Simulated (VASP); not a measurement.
The cell holds one Os (hcp) (1 0 -1 0) slab, with vacuum along c, ions free to move until forces fall under 0.03 eV/Å, no reconstruction beyond this cell, dipole correction on.

Here is the system:

```yaml
crystal:
  lattice:
    - [4.31711, 0.00000, 0.00000]
    - [0.00000, 2.74145, 0.00000]
    - [0.00000, 0.00000, 24.55957]
  atoms:
    - { symbol: Os, position: [0.25000, 0.50000, 0.37047] }
    - { symbol: Os, position: [0.75000, 0.00000, 0.34428] }
    - { symbol: Os, position: [0.25000, 0.00000, 0.46630] }
    - { symbol: Os, position: [0.75000, 0.50000, 0.43495] }
    - { symbol: Os, position: [0.25000, 0.50000, 0.56505] }
    - { symbol: Os, position: [0.75000, 0.00000, 0.53370] }
    - { symbol: Os, position: [0.25000, 0.00000, 0.65572] }
    - { symbol: Os, position: [0.75000, 0.50000, 0.62953] }
```

Calculation: r2SCAN meta-GGA, VASP's PBE PAW potentials (set 64) (plane waves; VASP). Numerical set-up: 400 eV cut-off, 7×10×1 Γ-centred mesh, first-order Methfessel-Paxton smearing of 0.10 eV, potentials Os.

Unless said otherwise, spin-orbit coupling is left out, though it shifts the bands of the heavy elements here.

```json
{
  "surface_energy": "roughly 3.7 J/m^2 (one slab thickness, not converged with thickness)",
  "work_function": "5.06 eV",
  "band gap (on the k-mesh)": "none (metal, semimetal or under 0.01 eV)"
}
```

The cell is a thin slab with vacuum, built from Os (hcp): (100) face.
